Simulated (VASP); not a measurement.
Given:

```xyz
2
Lattice="0.0000 2.4718 2.4718 2.4718 0.0000 2.4718 2.4718 2.4718 0.0000" Properties=species:S:1:pos:R:3 pbc="T T T"
Tb     2.4718     2.4718     2.4718
N      0.0000     0.0000     0.0000
```

Method: PBE GGA, VASP's PBE PAW potentials (set 64) (plane waves; VASP 6.6.1). Run with 500 eV cut-off, 8×8×8 Γ-centred mesh, Gaussian smearing of 0.050 eV, potentials Tb_3 N.

The 4f electrons are frozen in the core of the lanthanide potential, so 4f levels, which can set the real gap, and their magnetism are missing.

Task: Predict the energy per atom (σ→0).

Result: 
| Item | Result |
|---|---|
| energy per atom (σ→0) | -8.115 eV/atom |

The absolute energy has meaning only against runs of the same code, potentials and settings.

The structure comes from a computed database's TbN entry (Fm-3m); how it stands against other phases isn't given here. It was relaxed first.
